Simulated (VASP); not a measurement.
Output of a VASP run:

File OUTCAR:
```
 ion  position               nearest neighbor table
   1  0.000  0.000  0.000-   2 2.58   3 2.58   3 2.58   2 2.58   3 2.58   2 2.58
   2  0.333  0.667  0.250-   1 2.58   1 2.58   1 2.58
   3  0.667  0.333  0.750-   1 2.58   1 2.58   1 2.58
  LATTYP: Found a hexagonal cell.
 ALAT       =     3.6696224023
 C/A-ratio  =     1.6060044861
 Subroutine PRICEL returns:
 Original cell was already a primitive cell.
 Subroutine GETGRP returns: Found 12 space group operations
The static configuration has the point symmetry D_3d.
The dynamic configuration has the point symmetry D_3d.
 Subroutine INISYM returns: Found 12 space group operations
 Subroutine IBZKPT returns following result:
 Found     24 irreducible k-points:

 Following reciprocal coordinates:
            Coordinates               Weight
  0.000000  0.000000  0.000000      1.000000
  0.166667  0.000000  0.000000      6.000000
  0.333333  0.000000  0.000000      6.000000
  0.500000  0.000000  0.000000      3.000000
  0.166667  0.166667  0.000000      6.000000
  0.333333  0.166667  0.000000     12.000000
  0.333333  0.333333  0.000000      2.000000
  0.000000  0.000000  0.250000      2.000000
  0.166667  0.000000  0.250000      6.000000
  0.000000  0.166667  0.250000      6.000000
  0.333333  0.000000  0.250000      6.000000
  0.000000  0.333333  0.250000      6.000000
  0.500000  0.000000  0.250000      6.000000
  0.166667  0.166667  0.250000     12.000000
  0.333333  0.166667  0.250000     12.000000
 -0.166667  0.500000  0.250000     12.000000
  0.333333  0.333333  0.250000      4.000000
  0.000000  0.000000  0.500000      1.000000
  0.166667  0.000000  0.500000      6.000000
  0.333333  0.000000  0.500000      6.000000
  0.500000  0.000000  0.500000      3.000000
  0.166667  0.166667  0.500000      6.000000
  0.333333  0.166667  0.500000     12.000000
  0.333333  0.333333  0.500000      2.000000
   k-points           NKPTS =     24   k-points in BZ     NKDIM =     24   number of bands    NBANDS=     17
   number of dos      NEDOS =    301   number of ions     NIONS =      3
   total plane-waves  NPLWV =  32928
   dimension x,y,z NGX =    28 NGY =   28 NGZ =   42
   dimension x,y,z NGXF=    56 NGYF=   56 NGZF=   84
   ions per type =               1   2
   PREC   = accura    normal or accurate (medium, high low for compatibility)
   ISTART =      0    job   : 0-new  1-cont  2-samecut
   ICHARG =      2    charge: 1-file 2-atom 10-const
   ISPIN  =      1    spin polarized calculation?
   LNONCOLLINEAR =      F non collinear calculations
   LSORBIT =      F    spin-orbit coupling
   INIWAV =      1    electr: 0-lowe 1-rand  2-diag
   ENCUT  =  480.0 eV  35.28 Ry    5.94 a.u.   6.56  6.56 10.53*2*pi/ulx,y,z
   NELM   =    100;   NELMIN=  2; NELMDL= -5     # of ELM steps
   EDIFF  = 0.1E-05   stopping-criterion for ELM
   LREAL  =      F    real-space projection
   NLSPLINE    = F    spline interpolate recip. space projectors
   LMAXMIX     =    4 max onsite mixed and CHGCAR
   VOSKOWN=      0    Vosko Wilk Nusair interpolation
   EDIFFG = -.2E-01   stopping-criterion for IOM
   NSW    =     60    number of steps for IOM
   NBLOCK =      1;   KBLOCK =     60    inner block; outer block
   IBRION =      2    ionic relax: 0-MD 1-quasi-New 2-CG
   NFREE  =      1    steps in history (QN), initial steepest desc. (CG)
   ISIF   =      3    stress and relaxation
   ISYM   =      2    0-nonsym 1-usesym 2-fastsym
   TEIN   =    0.0    initial temperature
   TEBEG  =    0.0;   TEEND  =   0.0 temperature during run
   SMASS  =  -3.00    Nose mass-parameter (am)
   PSTRESS=    0.0 pullay stress
   NELECT =      26.0000    total number of electrons
   EFERMI =   0.00;   METHOD = LEGACY
   ISMEAR =     0;   SIGMA  =   0.05  broadening in eV -4-tet -1-fermi 0-gaus
   IALGO  =     38    algorithm
   LDIAG  =      T    sub-space diagonalisation (order eigenvalues)
   IMIX   =      4    mixing-type and parameters
     AMIX     =   0.40;   BMIX     =  1.00
...
```

### OSZICAR
```
...
DAV:   3    -0.131535957924E+02    0.51446E-03   -0.90703E-04  1052   0.434E-01    0.830E-02
DAV:   4    -0.131534676620E+02    0.12813E-03   -0.40540E-04  1161   0.257E-01    0.329E-02
DAV:   5    -0.131534697964E+02   -0.21344E-05   -0.59449E-05   950   0.662E-02    0.156E-02
DAV:   6    -0.131534698359E+02   -0.39543E-07   -0.38966E-06   989   0.223E-02
   7 F= -.14132935E+02 E0= -.14132935E+02  d E =-.968861E-03
       N       E                     dE             d eps       ncg     rms          rms(c)
DAV:   1    -0.131522948358E+02    0.11750E-02   -0.54762E-02   830   0.198E+00    0.157E-01
DAV:   2    -0.131521218126E+02    0.17302E-03   -0.33095E-03   860   0.593E-01    0.787E-02
DAV:   3    -0.131520040679E+02    0.11774E-03   -0.20566E-04  1061   0.207E-01    0.401E-02
DAV:   4    -0.131519746366E+02    0.29431E-04   -0.95359E-05  1170   0.126E-01    0.153E-02
DAV:   5    -0.131519760887E+02   -0.14521E-05   -0.14275E-05   940   0.324E-02    0.752E-03
DAV:   6    -0.131519763082E+02   -0.21948E-06   -0.69479E-07   483   0.106E-02
   8 F= -.14132993E+02 E0= -.14132993E+02  d E =-.102683E-02
       N       E                     dE             d eps       ncg     rms          rms(c)
DAV:   1    -0.131509834562E+02    0.99263E-03   -0.62328E-02   975   0.279E+00    0.216E-01
DAV:   2    -0.131500621394E+02    0.92132E-03   -0.40625E-03  1019   0.859E-01    0.117E-01
DAV:   3    -0.131497322692E+02    0.32987E-03   -0.67780E-04  1009   0.382E-01    0.497E-02
DAV:   4    -0.131497015018E+02    0.30767E-04   -0.98350E-05  1174   0.114E-01    0.202E-02
DAV:   5    -0.131497008943E+02    0.60747E-06   -0.93109E-06  1177   0.305E-02
   9 F= -.14133194E+02 E0= -.14133194E+02  d E =-.200833E-03
       N       E                     dE             d eps       ncg     rms          rms(c)
DAV:   1    -0.131488620912E+02    0.83941E-03   -0.15311E-02   975   0.139E+00    0.107E-01
DAV:   2    -0.131486338127E+02    0.22828E-03   -0.99327E-04  1027   0.426E-01    0.583E-02
DAV:   3    -0.131485529592E+02    0.80854E-04   -0.16471E-04  1006   0.189E-01    0.252E-02
DAV:   4    -0.131485462151E+02    0.67441E-05   -0.24741E-05  1182   0.576E-02    0.996E-03
DAV:   5    -0.131485465987E+02   -0.38354E-06   -0.17649E-06   504   0.155E-02
  10 F= -.14133267E+02 E0= -.14133267E+02  d E =-.273571E-03
       N       E                     dE             d eps       ncg     rms          rms(c)
DAV:   1    -0.131474039353E+02    0.11423E-02   -0.61075E-02   975   0.276E+00    0.214E-01
DAV:   2    -0.131464998373E+02    0.90410E-03   -0.39775E-03  1019   0.851E-01    0.116E-01
DAV:   3    -0.131461764763E+02    0.32336E-03   -0.66463E-04  1008   0.379E-01    0.494E-02
DAV:   4    -0.131461464904E+02    0.29986E-04   -0.96407E-05  1176   0.113E-01    0.200E-02
DAV:   5    -0.131461459066E+02    0.58384E-06   -0.90850E-06  1169   0.303E-02
  11 F= -.14133331E+02 E0= -.14133331E+02  d E =-.337625E-03
       N       E                     dE             d eps       ncg     rms          rms(c)
DAV:   1    -0.131457479897E+02    0.39850E-03   -0.20511E-03   977   0.511E-01    0.387E-02
DAV:   2    -0.131457165745E+02    0.31415E-04   -0.13210E-04  1028   0.155E-01    0.216E-02
DAV:   3    -0.131457058361E+02    0.10738E-04   -0.21830E-05  1005   0.683E-02    0.952E-03
DAV:   4    -0.131457053340E+02    0.50207E-06   -0.27497E-06   694   0.216E-02
  12 F= -.14133339E+02 E0= -.14133339E+02  d E =-.346188E-03
```

File OUTCAR:
```
------------------------ aborting loop because EDIFF is reached ----------------------------------------
 Edisp (eV)   -0.98763
  FORCE on cell =-STRESS in cart. coord.  units (eV):
  Direction    XX          YY          ZZ          XY          YZ          ZX
  --------------------------------------------------------------------------------------
  Total       0.05207     0.05207    -0.03882    -0.00000     0.00000    -0.00000
  in kB       1.23594     1.23594    -0.92137    -0.00000     0.00000    -0.00000
  external pressure =        0.52 kB  Pullay stress =        0.00 kB
  volume of cell :       67.50
      direct lattice vectors                 reciprocal lattice vectors
     3.665224177  0.000000000  0.000000000     0.272834608  0.157521120 -0.000000000
    -1.832612088  3.174177527 -0.000000000    -0.000000000  0.315042241 -0.000000000
     0.000000000  0.000000000  5.801950474    -0.000000000  0.000000000  0.172355832
  FREE ENERGIE OF THE ION-ELECTRON SYSTEM (eV)
  ---------------------------------------------------
  free  energy   TOTEN  =       -14.1333392217 eV

  energy  without entropy=      -14.1333392217  energy(sigma->0) =      -14.13333922

 reached required accuracy - stopping structural energy minimisation
```
(Selected blocks of OUTCAR.)

POSCAR:
```
SnS2
1
    3.6696224023     0.0000000000    -0.0000000000
   -1.8348112012     3.1779865034    -0.0000000000
    0.0000000000     0.0000000000     5.8934300403
Sn S
1 2
Direct
  0.0000000000   0.0000000000   1.0000000000
  0.3333330000   0.6666670000   0.2504662092
  0.6666670000   0.3333330000   0.7495337908
```

Write an INCAR and KPOINTS that could have produced this output.

Several could match; the one computed here: the input of the run itself, PBE GGA with D3 dispersion (Becke-Johnson damping), plane waves, VASP's PBE PAW potentials (set 64).

File KPOINTS:
```
Automatic mesh
0
Gamma
6 6 4
0 0 0
```

INCAR:
```
SYSTEM = SnS2
PREC = Accurate; ENCUT = 480; LREAL = F
LASPH = T
EDIFF = 1E-6; NELM = 100; ALGO = Normal
LMAXMIX = 4
ISMEAR = 0; SIGMA = 0.05
GGA = PE; IVDW = 12
IBRION = 2; NSW = 60; ISIF = 3
EDIFFG = -0.02
LWAVE = F; LCHARG = F
```

POTCAR, in this order: Sn_d S (PBE.64 set). Program: vasp_std.

The compound is SnS2 in the 1T layered structure. This run relaxes it. Symmetry was kept, so distortions that lower it aren't found. The start is the result of an earlier pass.
